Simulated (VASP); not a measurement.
# PdRh (PdRh in the L11 ordering) (R-3m) in VASP: further runs

The runs below take PdRh (PdRh in the L11 ordering) through single point, relaxation of cell and atoms, with PBEsol.

All numbers are computed with VASP 6.6.1; they aren't measurements. Logs are shortened: lines on timing, memory, paths and dates and some standing lists are left out, and cuts for length are marked.

### Step 1. The cell of the first run

The structure is trigonal, space group R-3m (No. 166). The conventional cell has a = 2.713 Å, b = 2.713 Å, c = 13.177 Å, α = 90.00°, β = 90.00°, γ = 120.00°. Within 3.6 Å of Pd (site symmetry -3m) lie 6 Rh at 2.70 Å and 6 Pd at 2.71 Å. Within 3.6 Å of Rh (site symmetry -3m) lie 6 Pd at 2.70 Å and 6 Rh at 2.71 Å.

### Step 2. Single point, PBEsol

Contents of INCAR:

```
PREC = Accurate
ENCUT = 520
EDIFF = 1E-6
ISMEAR = 1
SIGMA = 0.2
LREAL = F
LASPH = T
NELM = 100
ALGO = Normal
ISIF = 2
LWAVE = F
LCHARG = F
GGA = PS
NBANDS = 20
```

Contents of KPOINTS:

```
regular mesh
0
Gamma
  12 12 12
```

Contents of POSCAR:

```
PdRh
1.0
    3.8150100429      1.8964696002      1.8964696002
    1.8964696002      3.8150100429      1.8964696002
    1.8964696002      1.8964696002      3.8150100429
Pd Rh
1 1
Direct
    0.0000000000      0.0000000000      0.0000000000
    0.5000000000      0.5000000000      0.5000000000
```

Potentials or basis: VASP PAW PBE potentials, release 64 (Pd, Rh_pv).

The run is started by

```console
$ cat potpaw_PBE.64/Pd/POTCAR potpaw_PBE.64/Rh_pv/POTCAR > POTCAR
$ mpirun -np 1 vasp_std > vasp.out
```

OUTCAR:

```text
PREC = Accurate
   ENCUT = 520
   EDIFF = 1E-6
   ISMEAR = 1
   LREAL = F
   LASPH = T
   NELM = 100
   ISIF = 2
   GGA = PS

 ion  position               nearest neighbor table
   1  0.000  0.000  0.000-   2 2.70   2 2.70   2 2.70   2 2.70   2 2.70   2 2.70
   2  0.500  0.500  0.500-   1 2.70   1 2.70   1 2.70   1 2.70   1 2.70   1 2.70

  LATTYP: Found a trigonal (rhomboedric) cell.
 ALAT       =     4.6634210100
 COS(alpha) =     0.8307484451

  Lattice vectors:

 A1 = (   3.8150100429,   1.8964696002,   1.8964696002)
 A2 = (   1.8964696002,   3.8150100429,   1.8964696002)
 A3 = (   1.8964696002,   1.8964696002,   3.8150100429)

Analysis of symmetry for initial positions (statically):
=====================================================================
 Subroutine PRICEL returns:
 Original cell was already a primitive cell.

 Routine SETGRP: Setting up the symmetry group for a
 trigonal (rhombohedral) supercell.

 Subroutine GETGRP returns: Found 12 space group operations
 (whereof 12 operations were pure point group operations)
 out of a pool of 12 trial point group operations.

The static configuration has the point symmetry D_3d.

Analysis of symmetry for dynamics (positions and initial velocities):
=====================================================================
 Subroutine PRICEL returns:
 Original cell was already a primitive cell.

 Routine SETGRP: Setting up the symmetry group for a
 trigonal (rhombohedral) supercell.

 Subroutine GETGRP returns: Found 12 space group operations
 (whereof 12 operations were pure point group operations)
 out of a pool of 12 trial point group operations.

The dynamic configuration has the point symmetry D_3d.

 Subroutine INISYM returns: Found 12 space group operations
 (whereof 12 operations are pure point group operations),
 and found     1 'primitive' translations

----------------------------------------------------------------------------------------

                                     Primitive cell

  volume of cell :      28.0033

  direct lattice vectors                    reciprocal lattice vectors
     3.815010043  1.896469600  1.896469600     0.391300198 -0.129929366 -0.129929366
     1.896469600  3.815010043  1.896469600    -0.129929366  0.391300198 -0.129929366
     1.896469600  1.896469600  3.815010043    -0.129929366 -0.129929366  0.391300198

  length of vectors
     4.663421010  4.663421010  4.663421010     0.432295184  0.432295184  0.432295184

  position of ions in fractional coordinates (direct lattice)
     0.000000000  0.000000000  0.000000000
     0.500000000  0.500000000  0.500000000

  ion indices of the primitive-cell ions
   primitive index   ion index
                 1           1
                 2           2

----------------------------------------------------------------------------------------

 KPOINTS: regular mesh

Automatic generation of k-mesh.
 Grid dimensions read from file:
 generate k-points for:   12   12   12

 Generating k-lattice:

  Cartesian coordinates                     Fractional coordinates (reciprocal lattice)
     0.032608350 -0.010827447 -0.010827447     0.083333333  0.000000000  0.000000000
    -0.010827447  0.032608350 -0.010827447     0.000000000  0.083333333  0.000000000
    -0.010827447 -0.010827447  0.032608350     0.000000000  0.000000000  0.083333333

  Length of vectors
     0.036024599  0.036024599  0.036024599

  Shift w.r.t. Gamma in fractional coordinates (k-lattice)
     0.000000000  0.000000000  0.000000000

 Subroutine IBZKPT returns following result:
 ===========================================

 Found    189 irreducible k-points:

 Following reciprocal coordinates:
            Coordinates               Weight
  0.000000  0.000000  0.000000      1.000000
  0.083333 -0.000000 -0.000000      6.000000
  0.166667  0.000000  0.000000      6.000000
  0.250000 -0.000000 -0.000000      6.000000
  0.333333 -0.000000 -0.000000      6.000000
  0.416667  0.000000  0.000000      6.000000
[... 16 lines left out ...]
  0.500000  0.166667  0.000000     12.000000
 -0.416667  0.166667  0.000000     12.000000
 [... further k-points ...]
   k-points           NKPTS =    189   k-points in BZ     NKDIM =    189   number of bands    NBANDS=     20
   number of dos      NEDOS =    301   number of ions     NIONS =      2
   total plane-waves  NPLWV =  46656
   dimension x,y,z NGX =    36 NGY =   36 NGZ =   36
   dimension x,y,z NGXF=    72 NGYF=   72 NGZF=   72
   ions per type =               1   1
   NGX,Y,Z   is equivalent  to a cutoff of  12.83, 12.83, 12.83 a.u.
   NGXF,Y,Z  is equivalent  to a cutoff of  25.67, 25.67, 25.67 a.u.
 SYSTEM =  unknown system
   PREC   = accura    normal or accurate (medium, high low for compatibility)
   ISTART =      0    job   : 0-new  1-cont  2-samecut
   ICHARG =      2    charge: 1-file 2-atom 10-const
   ISPIN  =      1    spin polarized calculation?
   LNONCOLLINEAR =      F non collinear calculations
   LSORBIT =      F    spin-orbit coupling
   LASPH  =      T    aspherical Exc in radial PAW
   ENCUT  =  520.0 eV  38.22 Ry    6.18 a.u.   8.67  8.67  8.67*2*pi/ulx,y,z
   NELM   =    100;   NELMIN=  2; NELMDL= -5     # of ELM steps
   EDIFF  = 0.1E-05   stopping-criterion for ELM
   LREAL  =      F    real-space projection
   EDIFFG = 0.1E-04   stopping-criterion for IOM
   NSW    =      0    number of steps for IOM
   IBRION =     -1    ionic relax: 0-MD 1-quasi-New 2-CG
   NFREE  =      0    steps in history (QN), initial steepest desc. (CG)
   ISIF   =      2    stress and relaxation
   ISYM   =      2    0-nonsym 1-usesym 2-fastsym
   POTIM  = 0.5000    time-step for ionic-motion
   TEBEG  =    0.0;   TEEND  =   0.0 temperature during run
   PSTRESS=    0.0 pullay stress
   NELECT =      25.0000    total number of electrons
   NUPDOWN=      -1.0000    fix difference up-down
   EMIN   =  10.00;   EMAX   =-10.00  energy-range for DOS
   EFERMI =   0.00;   METHOD = LEGACY
   ISMEAR =     1;   SIGMA  =   0.20  broadening in eV -4-tet -1-fermi 0-gaus
   EFERMI_NEDOS =   21; number of points for ismear=-14 and -15
   IALGO  =     38    algorithm
   IMIX   =      4    mixing-type and parameters
     AMIX     =   0.40;   BMIX     =  1.00
     AMIX_MAG =   1.60;   BMIX_MAG =  1.00
  volume/ion in A,a.u.               =      14.00        94.49
  Fermi-wavevector in a.u.,A,eV,Ry     =   1.576346  2.978863 33.808681  2.484868
  Thomas-Fermi vector in A             =   2.677193
   LORBIT       =      0    0 simple, 1 ext, 2 COOP (PROOUT), +10 PAW based schemes
   GGA     = PS    functional components
   LHFCALC =     F    Hartree Fock is set to
   AEXX    =    0.0000 exact exchange contribution
   IVDW    =     0    specifies the selected vdW correction
   LEPSILON=     F    determine dielectric tensor
   LRPA    =     F    only Hartree local field effects (RPA)
 non-spin polarized calculation
 Methfessel and Paxton  Order N= 1 SIGMA  =   0.20
  energy-cutoff  :      520.00
  volume of cell :       28.00
 maximum number of plane-waves:       767
   NGX = 17   NGY = 17   NGZ = 17

 number of electron      25.0000004 magnetization

 Free energy of the ion-electron system (eV)
  ---------------------------------------------------
  ext. energy  EPLUGINS =         0.00000000
  ---------------------------------------------------
  free energy    TOTEN  =       -13.92735689 eV

  energy without entropy =      -13.92681801  energy(sigma->0) =      -13.92717726

 E-fermi :  11.0013     XC(G=0): -13.9071

 val. band max:       11.0009469951   @ k =   0.4167   0.4167   0.0833
 cond. band min:      11.0027172624   @ k =  -0.4167   0.5000   0.0833
 fundamental gap:      0.0017702673
 Fermi energy:        11.0012572573

 k-point     1 :       0.0000    0.0000    0.0000
  band No.  band energies     occupation
      1     -35.3783      2.00000
      2     -35.1298      2.00000
      3     -35.1298      2.00000
      4       3.1874      2.00000
      5       5.0719      2.00000
      6       7.6919      2.00000
[... 12 lines left out ...]
     19      32.0406      0.00000
     20      32.0412      0.00000

 k-point     2 :       0.0833   -0.0000   -0.0000
  band No.  band energies     occupation
      1     -35.3739      2.00000
      2     -35.1650      2.00000
      3     -35.1382      2.00000
      4       3.4319      2.00000
      5       5.2576      2.00000
      6       7.5686      2.00000
[... 12 lines left out ...]
     19      31.0139      0.00000
     20      31.6188      0.00000

 k-point     3 :       0.1667    0.0000    0.0000
  band No.  band energies     occupation
      1     -35.3619      2.00000
      2     -35.2605      2.00000
      3     -35.1611      2.00000
      4       4.1136      2.00000
      5       5.7434      2.00000
      6       7.2629      2.00000
[... 12 lines left out ...]
     19      29.5841      0.00000
     20      29.9362      0.00000

 k-point     4 :       0.2500   -0.0000   -0.0000
  band No.  band energies     occupation
      1     -35.3893      2.00000
      2     -35.3454      2.00000
      3     -35.1923      2.00000
      4       5.0353      2.00000
      5       6.1920      2.00000
      6       7.0157      2.00000
[... 12 lines left out ...]
     19      29.4480      0.00000
     20      30.1745      0.00000

 k-point     5 :       0.3333   -0.0000   -0.0000
  band No.  band energies     occupation
      1     -35.5165      2.00000
      2     -35.3288      2.00000
      3     -35.2233      2.00000
      4       5.7196      2.00000
      5       6.1420      2.00000
      6       6.7727      2.00000
[... 12 lines left out ...]
     19      29.0907      0.00000
     20      29.2168      0.00000
[... 353 lines left out ...]
      6       6.7185      2.00000
[... 12 lines left out ...]
     19      26.6101      0.00000
     20      28.6669      0.00000

 k-point    22 :       0.4167    0.1667    0.0000
  band No.  band energies     occupation
      1     -35.5156      2.00000
      2     -35.3223      2.00000
      3     -35.2826      2.00000
      4       6.2026      2.00000
      5       6.4579      2.00000
      6       6.7275      2.00000
[... 12 lines left out ...]
     19      25.9309      0.00000
     20      26.8856      0.00000

 k-point    23 :       0.5000    0.1667    0.0000
  band No.  band energies     occupation
      1     -35.5772      2.00000
      2     -35.3208      2.00000
      3     -35.3115      2.00000
      4       6.3841      2.00000
      5       6.4492      2.00000
      6       6.6017      2.00000
[... 12 lines left out ...]
     19      25.1909      0.00000
     20      25.6372      0.00000

 k-point    24 :      -0.4167    0.1667    0.0000
  band No.  band energies     occupation
      1     -35.5995      2.00000
      2     -35.3350      2.00000
      3     -35.3074      2.00000
      4       6.2155      2.00000
      5       6.3918      2.00000
      6       6.6284      2.00000
[... 12 lines left out ...]
     19      25.2566      0.00000
     20      25.6472      0.00000

 [... further k-points ...]
[... 5 lines left out ...]
  --------------------------------------------------------------------------------------
  -------------------------------------------------------------------------------------
  Total       -0.0500569     -0.0500569     -0.0500569      0.0041579      0.0041579      0.0041579
  in kB       -2.8639474     -2.8639474     -2.8639474      0.2378908      0.2378908      0.2378908
  external PRESSURE =      -2.8639474 kB  Pullay stress =       0.0000000 kB

 VOLUME and BASIS-vectors are now :
 -----------------------------------------------------------------------------
  energy-cutoff  :      520.00
  volume of cell :       28.00
      direct lattice vectors                 reciprocal lattice vectors
     3.815010043  1.896469600  1.896469600     0.391300198 -0.129929366 -0.129929366
     1.896469600  3.815010043  1.896469600    -0.129929366  0.391300198 -0.129929366
     1.896469600  1.896469600  3.815010043    -0.129929366 -0.129929366  0.391300198

 POSITION                                       TOTAL-FORCE (eV/Angst)
 -----------------------------------------------------------------------------------
      0.00000      0.00000      0.00000         0.000000     -0.000000      0.000000
      3.80397      3.80397      3.80397        -0.000000      0.000000      0.000000
 -----------------------------------------------------------------------------------
    total drift:                                0.000000      0.000000      0.000000

  FREE ENERGIE OF THE ION-ELECTRON SYSTEM (eV)
  ---------------------------------------------------
  free  energy   TOTEN  =       -13.9273568930 eV

  energy  without entropy=      -13.9268180066  energy(sigma->0) =      -13.92717726
```

Run time: 2.6 min. Hardware: 1 thread of Intel Xeon Platinum 8259CL at 2.50GHz (Skylake/Cascade Lake), shared host; peak memory 0.28 GiB.

What came out:

```yaml
Free_energy: -13.9274 eV
Pressure: -0.3 GPa
```

Caveat: the PAW data sets were made with another functional, which shifts forces and pressure a little.

### Step 3. Relaxation of cell and atoms, PBEsol

Contents of INCAR:

```
SYSTEM = PdRh
PREC = Accurate ; ENCUT = 600
EDIFF = 1E-6 ; ISMEAR = 1
SIGMA = 0.2 ; LREAL = .False.
LASPH = .True. ; NELM = 80
ALGO = Fast ; ISIF = 3
LWAVE = .False. ; LCHARG = .False.
GGA = PS ; IBRION = 2
NSW = 80 ; EDIFFG = -0.001
```

Contents of KPOINTS:

```
Automatic mesh
0
Gamma
  12 12 12
  0 0 0
```

Contents of POSCAR:

```
PdRh
1.0
    3.8162578182      1.8980122999      1.8980122999
    1.8980122999      3.8162578182      1.8980122999
    1.8980122999      1.8980122999      3.8162578182
Pd Rh
1 1
Direct
    0.0000000000      0.0000000000      0.0000000000
    0.5000000000      0.5000000000      0.5000000000
```

Potentials or basis: VASP PAW PBE potentials, release 64 (Pd, Rh_pv).

The run is started by

```console
$ cat potpaw_PBE.64/Pd/POTCAR potpaw_PBE.64/Rh_pv/POTCAR > POTCAR
$ mpirun -np 1 vasp_std > vasp.out
```

OUTCAR:

```text
SYSTEM = PdRh
   PREC = Accurate
   ENCUT = 600
   EDIFF = 1E-6
   ISMEAR = 1
   LREAL = .False.
   LASPH = .True.
   NELM = 80
   ISIF = 3
   GGA = PS
   IBRION = 2
   NSW = 80
   EDIFFG = -0.001

 ion  position               nearest neighbor table
   1  0.000  0.000  0.000-   2 2.70   2 2.70   2 2.70   2 2.70   2 2.70   2 2.70
   2  0.500  0.500  0.500-   1 2.70   1 2.70   1 2.70   1 2.70   1 2.70   1 2.70

  LATTYP: Found a trigonal (rhomboedric) cell.
 ALAT       =     4.6656966378
 COS(alpha) =     0.8309654861

  Lattice vectors:

 A1 = (   3.8162578182,   1.8980122999,   1.8980122999)
 A2 = (   1.8980122999,   3.8162578182,   1.8980122999)
 A3 = (   1.8980122999,   1.8980122999,   3.8162578182)

Analysis of symmetry for initial positions (statically):
=====================================================================
 Subroutine PRICEL returns:
 Original cell was already a primitive cell.

 Routine SETGRP: Setting up the symmetry group for a
 trigonal (rhombohedral) supercell.

 Subroutine GETGRP returns: Found 12 space group operations
 (whereof 12 operations were pure point group operations)
 out of a pool of 12 trial point group operations.

The static configuration has the point symmetry D_3d.

[... 263 lines left out ...]
  FREE ENERGIE OF THE ION-ELECTRON SYSTEM (eV)
  ---------------------------------------------------
  free  energy   TOTEN  =       -13.9281531476 eV

  energy  without entropy=      -13.9276037118  energy(sigma->0) =      -13.92797000

[... ionic steps 4 to 15 ...]

--------------------------------------- Ionic step       16  -------------------------------------------

 number of electron      25.0000002 magnetization

------------------------ aborting loop because EDIFF is reached ----------------------------------------
[... 67 lines left out ...]
--------------------------------------- Ionic step       18  -------------------------------------------

 number of electron      25.0000002 magnetization

 Free energy of the ion-electron system (eV)
  ---------------------------------------------------
  ext. energy  EPLUGINS =         0.00000000
  ---------------------------------------------------
  free energy    TOTEN  =       -13.92815408 eV

  energy without entropy =      -13.92761639  energy(sigma->0) =      -13.92797485

 E-fermi :  11.0222     XC(G=0): -13.9142

 val. band max:       11.0209713468   @ k =   0.4167   0.4167   0.0833
 cond. band min:      11.0231948732   @ k =  -0.4167   0.5000   0.0833
 fundamental gap:      0.0022235264
 Fermi energy:        11.0221530075

 k-point     1 :       0.0000    0.0000    0.0000
  band No.  band energies     occupation
      1     -35.3606      2.00000
      2     -35.1110      2.00000
      3     -35.1110      2.00000
      4       3.1997      2.00000
      5       5.0830      2.00000
      6       7.7071      2.00000
[... 433 lines left out ...]
      3     -35.2893      2.00000
      4       6.2274      2.00000
      5       6.4043      2.00000
      6       6.6414      2.00000
[... 8 lines left out ...]
     15      16.0770      0.00000
     16      20.6357      0.00000

 [... further k-points ...]
[... 5 lines left out ...]
  --------------------------------------------------------------------------------------
  -------------------------------------------------------------------------------------
  Total       -0.0013497     -0.0013497     -0.0013497     -0.0003114     -0.0003114     -0.0003114
  in kB       -0.0773144     -0.0773144     -0.0773144     -0.0178367     -0.0178367     -0.0178367
  external PRESSURE =      -0.0773144 kB  Pullay stress =       0.0000000 kB
[... 17 lines left out ...]
  FREE ENERGIE OF THE ION-ELECTRON SYSTEM (eV)
  ---------------------------------------------------
  free  energy   TOTEN  =       -13.9281540818 eV

  energy  without entropy=      -13.9276163893  energy(sigma->0) =      -13.92797485

 reached required accuracy - stopping structural energy minimisation
```

OSZICAR:

```text
N       E                     dE             d eps       ncg     rms          rms(c)
DAV:   1     0.219343963871E+03    0.21934E+03   -0.16018E+04  6072   0.181E+03
DAV:   2    -0.115036263508E+02   -0.23085E+03   -0.22758E+03  6960   0.452E+02
DAV:   3    -0.149543960614E+02   -0.34508E+01   -0.34325E+01  6704   0.637E+01
DAV:   4    -0.149767809612E+02   -0.22385E-01   -0.22383E-01  7304   0.489E+00
[... 97 lines left out ...]
DAV:   1    -0.139281638388E+02   -0.97182E-05   -0.18299E-04  6136   0.161E-01    0.224E-02
RMM:   2    -0.139281583207E+02    0.55181E-05   -0.34563E-05  6046   0.590E-02    0.173E-02
RMM:   3    -0.139281562261E+02    0.20945E-05   -0.78407E-06  5364   0.237E-02    0.129E-02
RMM:   4    -0.139281543457E+02    0.18805E-05   -0.15347E-06  3212   0.121E-02    0.210E-03
RMM:   5    -0.139281540818E+02    0.26381E-06   -0.13945E-07  3029   0.373E-03
  18 F= -.13928154E+02 E0= -.13927975E+02  d E =0.333071E-07
```

Run time: 21 min. Hardware: 1 thread of Intel Xeon Platinum 8259CL at 2.50GHz (Skylake/Cascade Lake), shared host; peak memory 0.35 GiB.

Results:

- Free energy: -13.9282 eV
- Relaxed volume: 13.99 Å³/atom
- Relaxed cell: a = 4.662 Å, b = 4.662 Å, c = 4.662 Å, α = 33.82°, β = 33.82°, γ = 33.82°
- Space group after relaxing (to 0.05 Å): R-3m (No. 166)
- Energy gained by relaxing: 0.0 meV/atom
- Ionic steps: 18
- Pressure after relaxing: 0.0 GPa

Final structure:
```yaml
crystal:
  lattice:
    - [3.81386, 1.89624, 1.89624]
    - [1.89624, 3.81386, 1.89624]
    - [1.89624, 1.89624, 3.81386]
  atoms:
    - { symbol: Pd, position: [0.00000, 0.00000, 0.00000] }
    - { symbol: Rh, position: [0.50000, 0.50000, 0.50000] }
```

Caveat: the PAW data sets were made with another functional, which shifts forces and pressure a little.
